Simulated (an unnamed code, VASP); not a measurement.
# InTe: VASP beside the unnamed code

Aim: how closely do two programs agree when they are given the same cell, functional and k mesh? Of the first pair: The structure shown is the start of the unnamed-code relaxation below; VASP solves that cell, so the two are compared at the walk's first step.

Calculated with the unnamed code; plane waves, with VASP 6.6.1 beside it; PBE with D3(BJ).

**1. Set-up**

The cell holds 4 atoms: 2 In and 2 Te. Cell: a = 4.380 Å, b = 4.380 Å, c = 38.300 Å, α = 90.0°, β = 90.0°, γ = 120.0°. Vacuum lies along c.

**2. The unnamed code: relaxation, PBE with D3(BJ)**

The unnamed code runs on its PAW soft_1 files.

The two programs are compared at the cell with which this relaxation starts, whose forces are those of its first step.

Contents of input.yaml:

```yaml
crystal:
  lattice:
    - [4.38, 0.0, 0.0]
    - [-2.19, 3.7931912686, 0.0]
    - [0.0, 0.0, 38.3]
  atoms:
    - { symbol: In, position: [0.3333333333, 0.6666666667, 0.5366840731] }
    - { symbol: In, position: [0.3333333333, 0.6666666667, 0.4633159269] }
    - { symbol: Te, position: [0.6666666667, 0.3333333333, 0.5727154047] }
    - { symbol: Te, position: [0.6666666667, 0.3333333333, 0.4272845953] }
  periodic: [true, true, false]
kpoints:
  mp_grid: { grid: [6, 6, 1] }
hamiltonian:
  xc: pbe
  dispersion: d3bj
  pseudopotentials: { kind: paw, paw: { folder: soft_1 } }
scf:
  occupations: { method: fermi_dirac, width: 0.02 }
relax:
  f_tol: 0.01
  max_steps: 100
  cell: {}
output:
  write_density: true
  write_potential: true
  elf: true
  volumetric_format: npy
```

Started as:

```
dft run input.yaml --threads 4 --pin off --max-ram 17510MiB --backend cpu --events-out ev --progress --plain --runs-dir out
```

Numbers of over 12 decimals in the logs are rounded to 6 here.

The program printed:

```text
Engine: dft, aarch64-unknown-linux-gnu
Pseudopotentials: kind: paw
Pseudopotential: In, paw, valence charge 13, recommended cutoff 420 eV (normal), soft_1/In.paw
Pseudopotential: Te, paw, valence charge 16, recommended cutoff 420 eV (normal), soft_1/Te.paw
Functional definition: PBE
  parameter kappa = 0.804
  parameter beta = 0.066725
  exchange = pbe_x(kappa = kappa, mu = beta*pi^2/3)
  correlation = pbe_c(beta = beta)
Crystal: 4 atoms, lattice volume = 636.323 Å³
Basis set: ecut = 420 eV, 12531 PW (Γ), exchange–correlation on 60×60×540 points (8 copies of the dense FFT grid, shifted against one another)
Bands: 35, of which v1, the nominal top of the filled ones, is band 29 counted from 1 (28 counted from 0)
Symmetry: 12 space group operations
Space group: P-6m2 (ITA 187), of the structure as read, at distance tolerance 8.6e-5 Å
k-points: 7 of 36 (time reversal used)
Non-local potential: In, projectors of the file, l = 0: 2, l = 1: 2, l = 2: 2, l = 3: 1
Non-local potential: Te, projectors of the file, l = 0: 2, l = 1: 2, l = 2: 2, l = 3: 1
PAW form: soft (Blöchl's): semilocal exchange-correlation on the pseudo side does not see the compensation charge
PAW one-centre angular grid: In, 590 points (default); XC on 64 Gauss nodes
PAW one-centre angular grid: Te, 590 points (default); XC on 64 Gauss nodes
Initial density: superposition of atomic densities (neutral atoms: chi_scale 0, normalization atom)
Initial wavefunctions: pseudopotential atomic-orbital guess
Functional: x = pbe(κ = 0.804, μ = 0.219515), c = pbe(β = 0.066725)
iter 1 solved again at ethr=1.62e-3 eV; its pass at ethr=3.10e-3 eV (dr2=9.38e-1 eV) is discarded
SCF iter   1: F=—  HF=-25158.390144 eV  |F-HF|=—  |Δ(HF+E_count)|=         —  Δρ=9.79e-3  dr2=9.33e-1  ethr=1.62e-3  ⟨swp⟩=1.3  Hψ=1887  notcnv=0
preconditioner: auto → Resta (q_TF=auto, 1.830 Å⁻¹)  ε∞=1.5  [insulator: Δε(μ)=1.412 eV  Ē_g=12.814 eV  σ=0.020 eV  W_gap=1.00  n_scr=76 (ndim 8)  ℏωp=9.1 eV  f_vac=0.745  D(μ)=0.00/eV (n_scr^D=0)  ε∞_Penn≈1.5  vacuum switching on, ρ_ref=1.2e-2 e/Å³]
SCF iter   2: F=—  HF=-25158.244781 eV  |F-HF|=—  |Δ(HF+E_count)|=   1.45e-1  Δρ=5.38e-3  dr2=3.06e-1  ethr=1.61e-3  ⟨swp⟩=4.4  Hψ=518  notcnv=0
SCF iter   3: F=—  HF=-25158.249213 eV  |F-HF|=—  |Δ(HF+E_count)|=   4.43e-3  Δρ=2.98e-3  dr2=2.31e-1  ethr=5.27e-4  ⟨swp⟩=4.1  Hψ=560  notcnv=0  defer=8
SCF iter   4: F=—  HF=-25158.215280 eV  |F-HF|=—  |Δ(HF+E_count)|=   3.39e-2  Δρ=9.24e-4  dr2=4.59e-3  ethr=3.98e-4  ⟨swp⟩=3.7  Hψ=346  notcnv=0  defer=8
SCF iter   5: F=—  HF=-25158.217496 eV  |F-HF|=—  |Δ(HF+E_count)|=   2.22e-3  Δρ=3.24e-4  dr2=6.67e-4  ethr=7.91e-6  ⟨swp⟩=3.1  Hψ=554  notcnv=0  defer=8
SCF iter   6: F=—  HF=-25158.217445 eV  |F-HF|=—  |Δ(HF+E_count)|=   5.12e-5  Δρ=1.59e-4  dr2=1.04e-4  ethr=1.15e-6  ⟨swp⟩=2.1  Hψ=381  notcnv=0  defer=8
SCF iter   7: F=—  HF=-25158.217501 eV  |F-HF|=—  |Δ(HF+E_count)|=   5.67e-5  Δρ=4.53e-5  dr2=1.95e-5  ethr=1.79e-7  ⟨swp⟩=3.3  Hψ=502  notcnv=0  defer=8
SCF iter   8: F=—  HF=-25158.217593 eV  |F-HF|=—  |Δ(HF+E_count)|=   9.15e-5  Δρ=1.62e-5  dr2=2.33e-6  ethr=3.36e-8  ⟨swp⟩=2.3  Hψ=425  notcnv=0  defer=8
SCF iter   9: F=—  HF=-25158.217593 eV  |F-HF|=—  |Δ(HF+E_count)|=   3.08e-8  Δρ=3.93e-6  dr2=1.02e-7  ethr=4.01e-9  ⟨swp⟩=3.4  Hψ=533  notcnv=0  defer=8
SCF iter  10: F=-25158.217593 eV  HF=-25158.217593 eV  |F-HF|=9.30e-9  |Δ(HF+E_count)|=   8.45e-9  Δρ=1.43e-6  dr2=1.43e-8  ethr=1.72e-10  ⟨swp⟩=12.7  Hψ=2027  notcnv=0
SCF 1 converged in 10 iterations: F = -25158.217593 eV  dr2 = 1.43e-8
  greatest PAW one-centre occupation: 0.998 electrons in one spin orbital (limit 2), on the Te atom at site 3 (counted from 0), in its partial waves of l = 2
relax step   1: F+E_penalty+E_count = -25158.21759298 eV  Δ(F+E_penalty+E_count) = +0.000e0 eV  max|allowed force component| = 5.732e-2 eV/Å  Δτ_max = 0.0000 Å  P = -0.893 N/m  Ω = 636.323 Å³  fix = [c, alpha, beta]  reactions: c -0.000 N/m  (10 SCF iters, dr2 threshold 1.00e-7 eV, accepted)
[...]
relax step   4: F+E_penalty+E_count = -25158.23136188 eV  Δ(F+E_penalty+E_count) = -7.899e-4 eV  max|allowed force component| = 3.204e-2 eV/Å  Δτ_max = 0.0138 Å  P = +0.047 N/m  Ω = 617.616 Å³  energy of the carried Pulay correction = +5.941e-4 eV  fix = [c, alpha, beta]  reactions: c +0.000 N/m  (5 SCF iters, dr2 threshold 3.91e-7 eV, accepted)
[...]
relax step   5: F+E_penalty+E_count = -25158.23142731 eV  Δ(F+E_penalty+E_count) = -6.544e-5 eV  max|allowed force component| = 1.129e-4 eV/Å  Δτ_max = 0.0018 Å  P = +0.002 N/m  Ω = 617.819 Å³  energy of the carried Pulay correction = +5.875e-4 eV  fix = [c, alpha, beta]  reactions: c +0.000 N/m  (4 SCF iters, dr2 threshold 6.42e-8 eV, accepted)
[...]
relax step   6: F+E_penalty+E_count = -25158.23084433 eV  Δ(F+E_penalty+E_count) = +5.830e-4 eV  max|allowed force component| = 1.722e-4 eV/Å  Δτ_max = 0.0000 Å  P = +0.002 N/m  Ω = 617.819 Å³  fix = [c, alpha, beta]  reactions: c +0.000 N/m  stress off target by 1.78e-3 N/m on what of the cell is left free  SCF on the basis re-selected at this cell (its energy is not comparable with the rows above)  (7 SCF iters)
basis re-selected at this cell: Δ(F+E_penalty+E_count) = +5.830e-4 eV, ΔP = -0.000 N/m vs the last step (what re-selecting the basis moved, of the pressure what is left beyond the Pulay correction that the steps carried, after the strain that the cell walked since its last selection, with what the two solves' SCF thresholds leave and, on support functions, any second-order correction that the steps lacked; it is no m [...]
SCF converged after 7 iterations
Free energy (F): -25158.230844 eV
Harris-Foulkes:  -25158.230844 eV  (|F-HF|=7.28e-12)
Internal energy: -25158.230844 eV  (E = F + TS)
E sigma→0 (E₀):  -25158.230844 eV
Fermi energy:    -4.644774 eV
--- Per-component energies (eV) ---
  E_band       = -1385.033155
  E_kinetic    = 779.666235
  E_local      = -136262.962885  (includes V_loc(G=0)·N_el)
  E_nonlocal   = 786.387513
  E_hartree    = 67520.487910
  E_xc         = -529.236367
  E_vxc        = -380.383866  (∫ρ·V_xc dr)
  E_paw        = -17762.292876  (= ΣΔE_a)
  E_vpaw       = -1348.716340  (= ΣTr[D̂ρ^β])
  E_aug_tail   = 0.000483  (compensation charges beyond the density's cutoff)
  E_ewald      = 60310.677458
  E_disp       = -0.958317  (pairwise vdW)
  E_smearing   = -0.000000  (= −TS)
  E_closure    = -0.000000  (closes the sum)
  Σ components = -25158.230844   (vs F -25158.230844, Δ=0.00e0)
--- Forces (eV/Å), atoms counted from 1 ---
  atom   1  In    -0.00000000    -0.00000000    -0.00007815
  atom   2  In    -0.00000000    -0.00000000     0.00007815
  atom   3  Te     0.00000000     0.00000000     0.00017216
  atom   4  Te     0.00000000     0.00000000    -0.00017216
  max |Σ_I F_I| component: 5.09e-17 eV/Å
--- 2D stress c σ (N/m, compression-positive) ---
        0.001777       0.000000       0.000000
        0.000000       0.001777       0.000000
        0.000000       0.000000       0.000000
  P = ½ c Tr σ = 0.0018 N/m
--- Band table (eV; the first three rows and the last of 7) ---
  k-point 0: bands = [... 25 lower, -5.7207, -5.6091, -5.6091, -5.5026, -3.8468, -2.9819, -1.5271 (-1.5271°), -1.5271 (-1.5271°), ... 2 higher]
  k-point 1: bands = [... 25 lower, -6.7115, -6.0620, -5.9098, -5.4737, -3.0582, -2.6407, -1.5251 (-1.5251°), -1.2159 (-1.2159°), ... 2 higher]
  k-point 2: bands = [... 25 lower, -7.0152, -6.5967, -6.3954, -5.9268, -3.4011, -3.2489, -1.3977, -1.3327, ... 2 higher]
  k-point 6: bands = [... 25 lower, -8.0069, -7.0535, -6.7524, -6.5464, -3.1399, -3.0323, -1.5430, -0.9859, ... 2 higher]
  ° read free of the cell's end (the report's vacuum.weakly_bound_levels)
--- Relaxed structure (5 steps of the walk, 5 accepted, 1 SCFs on fresh bases) ---
  F+E_penalty+E_count = -25158.23084433 eV   max|allowed force component| = 1.722e-4 eV/Å   (the final SCF, on the basis selected at the relaxed cell)
  cell:  # Å, volume = 617.8193 Å³
    - [4.315847, 0.0, 0.0]
    - [-2.157923, 3.737633, 0.0]
    - [0.0, 0.0, 38.3]
  atoms:
    - { symbol: In, position: [0.333333, 0.666667, 0.536410] }
    - { symbol: In, position: [0.333333, 0.666667, 0.463590] }
    - { symbol: Te, position: [0.666667, 0.333333, 0.573067] }
    - { symbol: Te, position: [0.666667, 0.333333, 0.426933] }
```

Run time: 29 s. Hardware: 4 threads of Arm Neoverse V1, shared host; peak memory 0.92 GiB.

**3. VASP: single point, PBE with D3(BJ), start cell, pair 1**

The same cell, functional, mesh and smearing now go to VASP, with its own data sets.

Lines of VASP's logs that name or quote its potential files are left out.

Contents of INCAR:

```
SYSTEM = InTe
PREC = Accurate
ENCUT = 400
EDIFF = 1E-06
NELM = 120
ISMEAR = -1
SIGMA = 0.02
LREAL = .FALSE.
ALGO = Normal
GGA = PE
IVDW = 12
NBANDS = 25
LORBIT = 11
LWAVE = .FALSE.
LCHARG = .FALSE.
ISIF = 2
LDIPOL = .TRUE.
IDIPOL = 3
DIPOL = 0.5 0.5 0.5
LVHAR = .TRUE.
LASPH = .TRUE.
GGA_COMPAT = .FALSE.
EFERMI = MIDGAP
NELMDL = -8
```

Contents of POSCAR:

```
InTe
1.0
    4.3800000000      0.0000000000      0.0000000000
   -2.1900000000      3.7931910000      0.0000000000
    0.0000000000      0.0000000000     38.3000000000
In Te
2 2
Direct
    0.3333333333      0.6666666667      0.5366840731
    0.3333333333      0.6666666667      0.4633159269
    0.6666666667      0.3333333333      0.5727154047
    0.6666666667      0.3333333333      0.4272845953
```

Contents of KPOINTS:

```
Automatic mesh
0
Gamma
6 6 1
0 0 0
```

Potentials, in the order of the species: In_d and Te (PBE family, release 64).

Started as:

```
mpirun -np 1 vasp_std
```

The program printed:

```text
[banner, memory and clock lines left out]
running    1 mpi-ranks, on    1 nodes
 distrk:  each k-point on    1 cores,    1 groups
 distr:  one band on    1 cores,    1 groups

 POSCAR found type information on POSCAR InTe
 POSCAR found :  2 types and       4 ions
 LDA part: xc-table for (Slater+PW92), standard interpolation
 POSCAR, INCAR and KPOINTS ok, starting setup
 FFT: planning ... GRIDC
 FFT: planning ... GRID_SOFT
 FFT: planning ... GRID
 WAVECAR not read
 entering main loop
       N       E                     dE             d eps       ncg     rms          rms(c)
DAV:   1     0.233562729659E+03    0.23356E+03   -0.12682E+04   454   0.893E+02
DAV:   2     0.846547408717E+01   -0.22510E+03   -0.22229E+03   419   0.258E+02
DAV:   3    -0.122075123503E+02   -0.20673E+02   -0.20595E+02   449   0.970E+01
DAV:   4    -0.129355339479E+02   -0.72802E+00   -0.72770E+00   467   0.216E+01
DAV:   5    -0.129538885878E+02   -0.18355E-01   -0.18354E-01   537   0.305E+00
DAV:   6    -0.129545058643E+02   -0.61728E-03   -0.61728E-03   532   0.453E-01
DAV:   7    -0.129545294872E+02   -0.23623E-04   -0.23623E-04   580   0.792E-02
DAV:   8    -0.129545304183E+02   -0.93108E-06   -0.93096E-06   411   0.149E-02    0.707E+00
DAV:   9    -0.127698972537E+02    0.18463E+00   -0.40966E-01   447   0.766E+00    0.461E+00
DAV:  10    -0.127593097589E+02    0.10587E-01   -0.31140E-01   517   0.396E+00    0.107E+00
DAV:  11    -0.127532999831E+02    0.60098E-02   -0.27725E-02   465   0.182E+00    0.750E-01
DAV:  12    -0.127535034477E+02   -0.20346E-03   -0.41217E-03   467   0.389E-01    0.266E-01
DAV:  13    -0.127537899305E+02   -0.28648E-03   -0.52681E-04   464   0.145E-01    0.544E-02
DAV:  14    -0.127539111621E+02   -0.12123E-03   -0.13959E-04   411   0.602E-02    0.340E-02
[...]
DAV:  18    -0.127541014326E+02   -0.30904E-04   -0.15693E-06   353   0.895E-03    0.446E-03
DAV:  19    -0.127541355618E+02   -0.34129E-04   -0.14300E-06   302   0.336E-03    0.169E-03
DAV:  20    -0.127541525450E+02   -0.16983E-04   -0.73068E-07   321   0.413E-03    0.124E-03
DAV:  21    -0.127541661936E+02   -0.13649E-04   -0.27055E-07   303   0.187E-03    0.697E-04
DAV:  22    -0.127541695114E+02   -0.33178E-05   -0.42181E-08   315   0.105E-03    0.332E-04
DAV:  23    -0.127541717006E+02   -0.21892E-05   -0.13531E-08   259   0.662E-04    0.357E-04
DAV:  24    -0.127541738925E+02   -0.21919E-05   -0.56870E-08   276   0.715E-04    0.302E-04
DAV:  25    -0.127541742065E+02   -0.31401E-06   -0.28346E-09   259   0.343E-04
   1 F= -.13682230E+02 E0= -.13682230E+02  d E =-.556524E-15
```

(Part 1 of 2 ends here.)

[Lines on the potential files, build, host, timing and source positions are cut from VASP's logs without a mark.]

[Logs are printed without paths, hosts, clocks, repeated set-up lines and the standing remarks that a program may print on its own settings, such as how far it seeks lower states.]

[Hosts, paths, dates, database ids (printed as entryN), source tags and the programs' standing remarks are cut or masked in the printed files.]

[VASP runs that did not converge can be left out without a line of their own.]
